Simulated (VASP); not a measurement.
Level of theory: PBE GGA, VASP's PBE PAW potentials (set 64) (plane waves; VASP 6.6.1).

Input for VASP

### KPOINTS
```
Automatic mesh
0
G
 9 9 5
```

INCAR:
```
# general
SYSTEM   =  TiS2
PREC     =  Accurate
ENCUT    =  450
LREAL    =  F   # projection in real space or not
LASPH    =  T   # aspherical one-centre terms

# electronic loop
EDIFF    =  1E-6   # SCF stop (eV)
NELM     =  100
ALGO     =  Normal
LMAXMIX  =  4   # l cut-off of mixed one-centre charges

# smearing
ISMEAR   =  1   # Methfessel-Paxton
SIGMA    =  0.1

# functional
GGA      =  PE

# ions
ISIF     =  2   # forces and stress, cell fixed

# output
LWAVE    =  F
LCHARG   =  F
```

### POSCAR
```
TiS2
1
    1.7391000000    -3.0122100000     0.0000000000
    1.7391000000     3.0122100000     0.0000000000
    0.0000000000     0.0000000000     5.8140000000
Ti S
1 2
Direct
  0.0000000000   0.0000000000   0.0000000000
  0.3333330000   0.6666670000   0.2500000000
  0.6666670000   0.3333330000   0.7500000000
```

POTCAR, in this order: Ti_sv S (PBE.64 set). Program: vasp_std.

What VASP printed:

OUTCAR:
```
 ion  position               nearest neighbor table
   1  0.000  0.000  0.000-   2 2.48   3 2.48   3 2.48   2 2.48   3 2.48   2 2.48
   2  0.333  0.667  0.250-   1 2.48   1 2.48   1 2.48
   3  0.667  0.333  0.750-   1 2.48   1 2.48   1 2.48
  LATTYP: Found a hexagonal cell.
 ALAT       =     3.4782003815
 C/A-ratio  =     1.6715540688
 Subroutine PRICEL returns:
 Original cell was already a primitive cell.
 Subroutine GETGRP returns: Found 12 space group operations
The static configuration has the point symmetry D_3d.
The dynamic configuration has the point symmetry D_3d.
 Subroutine INISYM returns: Found 12 space group operations
 Subroutine IBZKPT returns following result:
 Found     50 irreducible k-points:

 Following reciprocal coordinates:
            Coordinates               Weight
  0.000000  0.000000  0.000000      1.000000
  0.111111  0.000000  0.000000      6.000000
  0.222222  0.000000  0.000000      6.000000
  0.333333 -0.000000  0.000000      6.000000
  0.444444  0.000000  0.000000      6.000000
  0.111111  0.111111  0.000000      6.000000
  0.222222  0.111111  0.000000     12.000000
...
```

OSZICAR:
```
       N       E                     dE             d eps       ncg     rms          rms(c)
DAV:   1     0.187101905989E+03    0.18710E+03   -0.10923E+04  1600   0.134E+03
DAV:   2    -0.483379441949E+01   -0.19194E+03   -0.19006E+03  1784   0.351E+02
DAV:   3    -0.235525836399E+02   -0.18719E+02   -0.17988E+02  2448   0.102E+02
DAV:   4    -0.240313438657E+02   -0.47876E+00   -0.47865E+00  2096   0.169E+01
DAV:   5    -0.240509847911E+02   -0.19641E-01   -0.19640E-01  2544   0.292E+00    0.140E+01
DAV:   6    -0.212927917973E+02    0.27582E+01   -0.49021E+01  2320   0.528E+01    0.127E+01
DAV:   7    -0.202927726671E+02    0.10000E+01   -0.30027E+01  2344   0.368E+01    0.592E+00
DAV:   8    -0.199500221531E+02    0.34275E+00   -0.53345E+00  2056   0.174E+01    0.323E+00
DAV:   9    -0.198780686646E+02    0.71953E-01   -0.45566E-01  2040   0.527E+00    0.845E-01
DAV:  10    -0.198757522793E+02    0.23164E-02   -0.51516E-02  2112   0.178E+00    0.459E-01
DAV:  11    -0.198814958944E+02   -0.57436E-02   -0.55132E-02  2328   0.154E+00    0.568E-01
DAV:  12    -0.198759086520E+02    0.55872E-02   -0.38252E-02  2336   0.129E+00    0.536E-02
DAV:  13    -0.198759967172E+02   -0.88065E-04   -0.57833E-04  1848   0.198E-01    0.476E-02
DAV:  14    -0.198759633774E+02    0.33340E-04   -0.14988E-04  2336   0.897E-02    0.127E-02
DAV:  15    -0.198759618231E+02    0.15543E-05   -0.24649E-05  2328   0.282E-02    0.402E-03
DAV:  16    -0.198759620178E+02   -0.19467E-06   -0.64705E-07  1096   0.660E-03
   1 F= -.19875962E+02 E0= -.19876020E+02  d E =0.174008E-03
```

File OUTCAR:
```
------------------------ aborting loop because EDIFF is reached ----------------------------------------
  FORCE on cell =-STRESS in cart. coord.  units (eV):
  Direction    XX          YY          ZZ          XY          YZ          ZX
  --------------------------------------------------------------------------------------
  Total       -1.9448997     -1.9449003     -1.5848119      0.0000000      0.0000000      0.0000000
  in kB      -51.1555750    -51.1555900    -41.6843933      0.0000000      0.0000000      0.0000000
  external PRESSURE =     -47.9985194 kB  Pullay stress =       0.0000000 kB
  volume of cell :       60.91
      direct lattice vectors                 reciprocal lattice vectors
     1.739100000 -3.012210000  0.000000000     0.287505031 -0.165991083  0.000000000
     1.739100000  3.012210000  0.000000000     0.287505031  0.165991083  0.000000000
     0.000000000  0.000000000  5.814000000     0.000000000  0.000000000  0.171998624
  FREE ENERGIE OF THE ION-ELECTRON SYSTEM (eV)
  ---------------------------------------------------
  free  energy   TOTEN  =       -19.8759620178 eV

  energy  without entropy=      -19.8761360254  energy(sigma->0) =      -19.87602002
```
(Selected blocks of OUTCAR.)

The compound is TiS2 in the 1T layered structure. The cell was not relaxed at this level. The run is one of a series of settings (ENCUT = 450 against the base run), some of them coarse on purpose.
